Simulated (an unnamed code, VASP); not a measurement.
# PbS: VASP beside the unnamed code, part 2 of 2

Aim: how closely do two programs agree when they are given the same cell, functional and k mesh? The cell is taken from a series of runs on this material, whose earlier steps may have relaxed, scaled, displaced or heated it; both programs get it as it stands.

VASP 6.6.1 and the unnamed code.

So far. Step 2 (unnamed code: single point, HSE06): The run ends at a pressure of 4.46 GPa.

## (3) VASP: single point, HSE06

Level of this step: HSE06; plane waves and PAW (Pb_d, S) (VASP).

The same cell, functional, mesh and smearing now go to VASP, with its own data sets.

Lines of VASP's logs that name or quote its potential files are left out.

The run reads the wave functions of an earlier VASP run, which isn't shown here.

Contents of INCAR:

```
SYSTEM = PbS
PREC = Accurate
ENCUT = 400
EDIFF = 1E-06
NELM = 100
ISMEAR = -1
SIGMA = 0.02
LREAL = .FALSE.
ALGO = Normal
LHFCALC = .TRUE.
AEXX = 0.25
GGA = PE
HFSCREEN = 0.208
LASPH = .TRUE.
NBANDS = 26
PRECFOCK = Fast
LORBIT = 11
LWAVE = .FALSE.
LCHARG = .FALSE.
KPAR = 8
ISIF = 2
```

Contents of POSCAR:

```
PbS
1.0
    4.0904523800      0.0000000000      0.0000000000
    0.0000000000      4.0904523800      0.0000000000
    0.0000000000      0.0000000000      5.9259760087
Pb S
2 2
Direct
    0.0000000000      0.0000000000      0.0000000000
    0.5000000000      0.5000000000      0.5000000000
    0.0000000000      0.0000000000      0.5000000000
    0.5000000000      0.5000000000      0.0000000000
```

Contents of KPOINTS:

```
Automatic mesh
0
Gamma
5 5 3
0 0 0
```

The projector-augmented-wave data sets are Pb_d and S (PBE family, release 64).

Run with:

```sh
$ mpirun -np 8 vasp_std
```

Numbers of over 12 decimals in the logs are rounded to 6 here.

The log of the run:

```text
[banner, memory and clock lines left out]
running    8 mpi-ranks, on    1 nodes
 distrk:  each k-point on    1 cores,    8 groups
 distr:  one band on    1 cores,    1 groups

 POSCAR found type information on POSCAR PbS
 POSCAR found :  2 types and       4 ions
|                                                                             |
|           W    W    AA    RRRRR   N    N  II  N    N   GGGG   !!!           |
|           W    W   A  A   R    R  NN   N  II  NN   N  G    G  !!!           |
|           W    W  A    A  R    R  N N  N  II  N N  N  G       !!!           |
|           W WW W  AAAAAA  RRRRR   N  N N  II  N  N N  G  GGG   !            |
|           WW  WW  A    A  R   R   N   NN  II  N   NN  G    G                |
|           W    W  A    A  R    R  N    N  II  N    N   GGGG   !!!           |
|                                                                             |
|     For optimal performance we recommend to set                             |
|       NCORE = 2 up to number-of-cores-per-socket                            |
|     NCORE specifies how many cores store one orbital (NPAR=cpu/NCORE).      |
|     This setting can greatly improve the performance of VASP for DFT.       |
|     The default, NCORE=1 might be grossly inefficient on modern             |
|     multi-core architectures or massively parallel machines. Do your        |
|     Unfortunately you need to use the default for GW and RPA                |
|     calculations (for HF NCORE is supported but not extensively tested      |
|     yet).                                                                   |
|                                                                             |

 LDA part: xc-table for (Slater+PW92), standard interpolation
 found WAVECAR, reading the header
 POSCAR, INCAR and KPOINTS ok, starting setup
 FFT: planning ... GRIDC
 FFT: planning ... GRID_SOFT
 FFT: planning ... GRID
 reading WAVECAR
 the WAVECAR file was read successfully
 initial charge from wavefunction
 entering main loop
       N       E                     dE             d eps       ncg     rms          rms(c)
DAV:   1    -0.207554850180E+02   -0.20755E+02   -0.79990E-01   704   0.928E+00    0.123E+00
DAV:   2    -0.207646169028E+02   -0.91319E-02   -0.60080E-02   732   0.134E+00    0.719E-01
DAV:   3    -0.207632996331E+02    0.13173E-02   -0.61776E-03   882   0.733E-01    0.429E-01
DAV:   4    -0.207629903110E+02    0.30932E-03   -0.76238E-04   750   0.266E-01    0.247E-01
DAV:   5    -0.207629294019E+02    0.60909E-04   -0.12981E-04   840   0.118E-01    0.137E-01
DAV:   6    -0.207629026221E+02    0.26780E-04   -0.18398E-05   756   0.490E-02    0.699E-02
DAV:   7    -0.207628945126E+02    0.81095E-05   -0.82889E-06   596   0.244E-02    0.336E-02
DAV:   8    -0.207628928449E+02    0.16678E-05   -0.24148E-06   610   0.122E-02    0.173E-02
DAV:   9    -0.207628928272E+02    0.17657E-07   -0.73621E-07   374   0.688E-03
   1 F= -.20762893E+02 E0= -.20762893E+02  d E =-.297848E-11
```

Parts of OUTCAR (step 3):

```text
ion  position               nearest neighbor table
   1  0.000  0.000  0.000-   4 2.89   4 2.89   4 2.89   4 2.89   3 2.96   3 2.96
   2  0.500  0.500  0.500-   3 2.89   3 2.89   3 2.89   3 2.89   4 2.96   4 2.96
   3  0.000  0.000  0.500-   2 2.89   2 2.89   2 2.89   2 2.89   1 2.96   1 2.96
   4  0.500  0.500  0.000-   1 2.89   1 2.89   1 2.89   1 2.89   2 2.96   2 2.96

  LATTYP: Found a simple tetragonal cell.
 ALAT       =     4.0904523800
 C/A-ratio  =     1.4487336505

 Subroutine GETGRP returns: Found 16 space group operations
 (whereof 16 operations were pure point group operations)

The static configuration has the point symmetry D_4h.

 Found     12 irreducible k-points:

   k-points           NKPTS =     12   k-points in BZ     NKDIM =     75   number of bands    NBANDS=     26

   dimension x,y,z NGX =    28 NGY =   28 NGZ =   40
   dimension x,y,z NGXF=    56 NGYF=   56 NGZF=   80

   ENCUT  =  400.0 eV  29.40 Ry    5.42 a.u.   6.67  6.67  9.66*2*pi/ulx,y,z

   NELECT =      40.0000    total number of electrons

 k-points in reciprocal lattice and weights: Automatic mesh
   0.00000000  0.00000000  0.00000000       0.013
   0.20000000  0.00000000  0.00000000       0.053
   0.40000000  0.00000000  0.00000000       0.053
   0.20000000  0.20000000  0.00000000       0.053
   0.40000000  0.20000000  0.00000000       0.107
   0.40000000  0.40000000  0.00000000       0.053
   0.00000000  0.00000000  0.33333333       0.027
   0.20000000  0.00000000  0.33333333       0.107
   0.40000000  0.00000000  0.33333333       0.107
   0.20000000  0.20000000  0.33333333       0.107
   0.40000000  0.20000000  0.33333333       0.213
   0.40000000  0.40000000  0.33333333       0.107

  exchange ACFDT corr.  =         0.00000000  see jH, gK, PRB 81, 115126

 average (electrostatic) potential at core
       1 -85.1816       2 -85.1816       3 -81.3545       4 -81.3545

 E-fermi :   6.2805

 k-point     1 :       0.0000    0.0000    0.0000
  band No.  band energies     occupation
    ...
     16       1.9524      2.00000
     17       1.9524      2.00000
     18       3.3179      2.00000
     19       3.3179      2.00000
     20       3.5333      2.00000
     21      10.4310      0.00000
     22      12.0567      0.00000
     23      12.6437      0.00000
     24      12.6437      0.00000
     25      12.6990      0.00000
    ...

 k-point     2 :       0.2000    0.0000    0.0000
  band No.  band energies     occupation
    ...
     16       2.3518      2.00000
     17       2.9622      2.00000
     18       3.2190      2.00000
     19       3.5958      2.00000
     20       4.3647      2.00000
     21      10.3031      0.00000
     22      10.4765      0.00000
     23      10.8437      0.00000
     24      11.2250      0.00000
     25      11.7135      0.00000
    ...

 k-point     3 :       0.4000    0.0000    0.0000
  band No.  band energies     occupation
    ...
     16       2.3006      2.00000
     17       3.3241      2.00000
     18       3.9504      2.00000
     19       4.6662      2.00000
     20       5.7146      2.00000
     21       8.0272      0.00000
     22       8.8605      0.00000
     23       9.1686      0.00000
     24       9.7088      0.00000
     25      10.7550      0.00000
    ...

  Total        3.7281859      3.7281859      0.6091864      0.0000000     -0.0000000      0.0000000
  in kB       60.2428590     60.2428590      9.8436963      0.0000000     -0.0000000      0.0000000
  external PRESSURE =      43.4431381 kB  Pullay stress =       0.0000000 kB

  energy-cutoff  :      400.00
  volume of cell :       99.15
      direct lattice vectors                 reciprocal lattice vectors
     4.090452380  0.000000000  0.000000000     0.244471737  0.000000000  0.000000000
     0.000000000  4.090452380  0.000000000     0.000000000  0.244471737  0.000000000
     0.000000000  0.000000000  5.925976009     0.000000000  0.000000000  0.168748574

 POSITION                                       TOTAL-FORCE (eV/Angst)
 -----------------------------------------------------------------------------------
      0.00000      0.00000      0.00000         0.000000      0.000000      0.000000
      2.04523      2.04523      2.96299         0.000000     -0.000000      0.000000
      0.00000      0.00000      2.96299        -0.000000      0.000000      0.000000
      2.04523      2.04523      0.00000         0.000000      0.000000      0.000000
 -----------------------------------------------------------------------------------
    total drift:                                0.000001     -0.000003      0.000002

  FREE ENERGIE OF THE ION-ELECTRON SYSTEM (eV)
  ---------------------------------------------------
  free  energy   TOTEN  =       -20.7628928272 eV

  energy  without entropy=      -20.7628928272  energy(sigma->0) =      -20.76289283

 total charge
# of ion       s       p       d       tot
------------------------------------------
    1        1.518   0.506   9.855  11.879
    2        1.518   0.506   9.855  11.879
    3        1.348   2.369   0.000   3.717
    4        1.348   2.369   0.000   3.717
--------------------------------------------------
tot          5.731   5.750  19.711  31.192

[... 3 further parts left out ...]
```

The run ends at a pressure of 4.34 GPa.

## (4) Comparison

Known differences besides the potentials themselves: exact exchange at q = 0 is treated differently, which shows on coarse meshes; VASP keeps PBE cores, the unnamed code makes them for the functional; the cutoff is 600 eV in the unnamed code and 400 eV in VASP; VASP takes a coarser grid for exact exchange (PRECFOCK = Fast). Total energies have different zeros and are not compared.

Both answers:

| quantity | unnamed code | VASP | difference |
| --- | --- | --- | --- |
| pressure (GPa) | 4.46 | 4.34 | +0.11 |
| gap on the k mesh (eV) | 1.866 | 1.865 | +0.001 |

A gap on the mesh is an upper bound, since the band edges may lie between its points; neither run holds spin-orbit coupling, which can move the band edges of a compound of Pb.

## (5) Results

```json
{"difference in gap on the k mesh (single point, HSE06)": "0.0010 eV"}
```

**Reading.** The difference in gap on the k mesh is 0.0010 eV (single point, HSE06), within the 0.08 eV picked in this series as the mark of a large difference. Such differences can come from data sets, numerical settings and the points named under the comparisons, not from the functional's error against experiment.

[Lines on the potential files, build, host, timing and source positions are cut from VASP's logs without a mark.]

[Logs are printed without paths, hosts, clocks, repeated set-up lines and the standing remarks that a program may print on its own settings, such as how far it seeks lower states.]

[Hosts, paths, dates, database ids (printed as entryN), source tags and the programs' standing remarks are cut or masked in the printed files.]

[VASP runs that did not converge can be left out without a line of their own.]
